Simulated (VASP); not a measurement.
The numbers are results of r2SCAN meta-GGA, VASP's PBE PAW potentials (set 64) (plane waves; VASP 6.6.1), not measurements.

VASP ran on this input.

### INCAR
```
LMIXTAU = .TRUE.
ISMEAR = 0
METAGGA = R2SCAN
LWAVE = .FALSE.
LMAXMIX = 4
PREC = Accurate
ENCUT = 400   # plane-wave cut-off (eV)
ALGO = Normal
LPEAD = .TRUE.
NELM = 100
LASPH = .TRUE.
NEDOS = 1001
NBANDS = 78
SYSTEM = CsPbBr3
EDIFF = 1E-7
LOPTICS = .TRUE.
LCHARG = .FALSE.
LREAL = .FALSE.
SIGMA = 0.01
CSHIFT = 0.1
```

**POSCAR**
```
CsPbBr3
1
    5.9395704787     0.0000000000     0.0000000000
    0.0000000000     5.9395704787     0.0000000000
    0.0000000000     0.0000000000     5.9395704787
Cs Pb Br
1 1 3
Direct
  0.0000000000   0.0000000000   0.0000000000
  0.5000000000   0.5000000000   0.5000000000
  0.5000000000   0.0000000000   0.5000000000
  0.0000000000   0.5000000000   0.5000000000
  0.5000000000   0.5000000000   0.0000000000
```

### KPOINTS
```
Regular mesh
0
Gamma
 5 5 5
```

POTCAR, in this order: Cs_sv Pb_d Br (PBE.64 set). Program: vasp_std.

Output of the run:

OSZICAR:
```
       N       E                     dE             d eps       ncg     rms          rms(c)
DAV:   1     0.224068267558E+03    0.22407E+03   -0.13581E+04  1560   0.414E+02
DAV:   2    -0.972739103543E+02   -0.32134E+03   -0.29093E+03  1728   0.131E+02
DAV:   3    -0.137562601696E+03   -0.40289E+02   -0.39286E+02  1846   0.535E+01
DAV:   4    -0.138591249617E+03   -0.10286E+01   -0.10269E+01  1888   0.966E+00
DAV:   5    -0.138615778873E+03   -0.24529E-01   -0.24526E-01  2144   0.147E+00    0.377E+00
DAV:   6    -0.132582021610E+03    0.60338E+01   -0.16171E+00  2096   0.997E+00    0.264E+00
DAV:   7    -0.127063901383E+03    0.55181E+01   -0.79614E-01  1722   0.268E+00    0.151E+00
DAV:   8    -0.128055924943E+03   -0.99202E+00   -0.27999E-01  1808   0.158E+00    0.555E-01
DAV:   9    -0.128156261242E+03   -0.10034E+00   -0.27893E-01  1596   0.147E+00    0.646E-01
DAV:  10    -0.128869127395E+03   -0.71287E+00   -0.16054E-01  1628   0.126E+00    0.186E-01
DAV:  11    -0.128406599367E+03    0.46253E+00   -0.23640E-01  1584   0.144E+00    0.306E-01
DAV:  12    -0.128466535094E+03   -0.59936E-01   -0.14019E-02  1712   0.363E-01    0.252E-01
DAV:  13    -0.128479279112E+03   -0.12744E-01   -0.66802E-03  1626   0.309E-01    0.211E-01
DAV:  14    -0.128480580347E+03   -0.13012E-02   -0.25462E-03  1788   0.184E-01    0.122E-01
DAV:  15    -0.128478711197E+03    0.18692E-02   -0.20173E-03  1688   0.172E-01    0.523E-02
DAV:  16    -0.128482269642E+03   -0.35584E-02   -0.12510E-03  1644   0.121E-01    0.469E-02
DAV:  17    -0.128482099057E+03    0.17058E-03   -0.73584E-05  1690   0.263E-02    0.423E-02
DAV:  18    -0.128482786840E+03   -0.68778E-03   -0.12385E-04  1656   0.355E-02    0.310E-02
DAV:  19    -0.128483046709E+03   -0.25987E-03   -0.89423E-05  1638   0.338E-02    0.149E-02
DAV:  20    -0.128483050220E+03   -0.35109E-05   -0.22002E-06  1944   0.426E-03    0.144E-02
DAV:  21    -0.128483059671E+03   -0.94517E-05   -0.15295E-06  1694   0.401E-03    0.130E-02
DAV:  22    -0.128483071399E+03   -0.11728E-04   -0.64512E-06  1656   0.931E-03    0.420E-03
DAV:  23    -0.128483072670E+03   -0.12710E-05   -0.10135E-06  1672   0.340E-03    0.212E-03
DAV:  24    -0.128483072641E+03    0.29152E-07   -0.48986E-07  1656   0.216E-03
   1 F= -.12848307E+03 E0= -.12848307E+03  d E =-.256167E-32
 imaginary and real dielectric function
```

OUTCAR:
```
------------------------ aborting loop because EDIFF is reached ----------------------------------------
  FORCE on cell =-STRESS in cart. coord.  units (eV):
  Direction    XX          YY          ZZ          XY          YZ          ZX
  --------------------------------------------------------------------------------------
  Total       -0.1314727     -0.1314727     -0.1314727      0.0000000      0.0000000     -0.0000000
  in kB       -1.0052660     -1.0052660     -1.0052660      0.0000000      0.0000000     -0.0000000
  external PRESSURE =      -1.0052660 kB  Pullay stress =       0.0000000 kB
  volume of cell :      209.54
      direct lattice vectors                 reciprocal lattice vectors
     5.939570479  0.000000000  0.000000000     0.168362343  0.000000000  0.000000000
     0.000000000  5.939570479  0.000000000     0.000000000  0.168362343  0.000000000
     0.000000000  0.000000000  5.939570479     0.000000000  0.000000000  0.168362343
 POSITION                                       TOTAL-FORCE (eV/Angst)
 -----------------------------------------------------------------------------------
      0.00000      0.00000      0.00000         0.000000      0.000000      0.000000
      2.96979      2.96979      2.96979         0.000000      0.000000      0.000000
      2.96979      0.00000      2.96979         0.000000      0.000000      0.000000
      0.00000      2.96979      2.96979         0.000000      0.000000      0.000000
      2.96979      2.96979      0.00000         0.000000      0.000000      0.000000
 -----------------------------------------------------------------------------------
    total drift:                               -0.000000      0.000000     -0.000000
  FREE ENERGIE OF THE ION-ELECTRON SYSTEM (eV)
  ---------------------------------------------------
  free  energy   TOTEN  =      -128.4830726410 eV

  energy  without entropy=     -128.4830726410  energy(sigma->0) =     -128.48307264

 plasma frequency squared (from intraband transitions) (eV^2)
  --------------------------------------------------------------------------------------
       0.000       0.000       0.000
       0.000       0.000       0.000
       0.000       0.000       0.000

 plasma frequency squared (from interband transitions, int dw w eps(2)(w)) (eV^2)
  --------------------------------------------------------------------------------------
     251.032       0.000      -0.000       0.000       0.000       0.000
      -0.000      -0.000     251.032       0.000      -0.000      -0.000
       0.000      -0.000      -0.000       0.000     251.032       0.000
```
(Selected blocks of OUTCAR.)

### OUTCAR
```
 val. band max:        0.1042033597   @ k =   0.4000   0.4000   0.4000

 cond. band min:       3.1591082700   @ k =   0.4000   0.4000   0.4000


 Fermi energy:         0.1861290827

 k-point     1 :       0.0000    0.0000    0.0000
  band No.  band energies     occupation
      1     -21.2965      2.00000
      2     -16.6605      2.00000
      3     -16.6605      2.00000
      4     -16.5151      2.00000
      5     -16.5151      2.00000
      6     -16.5151      2.00000
      7     -14.4568      2.00000
      8     -13.7909      2.00000
      9     -13.7909      2.00000
     10      -7.7162      2.00000
     11      -7.7162      2.00000
     12      -7.7162      2.00000
     13      -6.2659      2.00000
     14      -3.5149      2.00000
     15      -3.5149      2.00000
     16      -3.5149      2.00000
     17      -1.4218      2.00000
     18      -1.4218      2.00000
     19      -1.4218      2.00000
     20      -1.3178      2.00000
     21      -1.3178      2.00000
     22      -1.3178      2.00000
     23       4.3170      0.00000
     24       5.3573      0.00000
     25       5.3573      0.00000
     26       6.1796      0.00000
     27       6.1796      0.00000
     28       6.1796      0.00000
     29       7.0538      0.00000
     30       7.0538      0.00000
     31       7.0538      0.00000
     32       9.0046      0.00000
     33       9.0046      0.00000
     34       9.0046      0.00000
     35      11.1905      0.00000
     36      11.1905      0.00000
     37      11.1905      0.00000
     38      11.3005      0.00000
     39      11.3005      0.00000
     40      12.1467      0.00000
     41      13.2454      0.00000
     42      13.2454      0.00000
     43      14.0187      0.00000
     44      14.0187      0.00000
     45      14.0187      0.00000
     46      14.1185      0.00000
     47      14.1185      0.00000
     48      14.1185      0.00000
     49      14.2313      0.00000
     50      14.7462      0.00000
     51      14.7462      0.00000
...
```

Unless said otherwise, spin-orbit coupling is left out, though it shifts the bands of the heavy elements here.

The compound is CsPbBr3 in the cubic perovskite structure, the ideal cubic form; the compound distorts at low or room temperature. It was relaxed first. Its band edges lie at R (0.5, 0.5, 0.5), which the 5 5 5 Gamma-centred mesh misses, so the band edges printed above, at (0.4, 0.4, 0.4), give too wide a gap for this level.
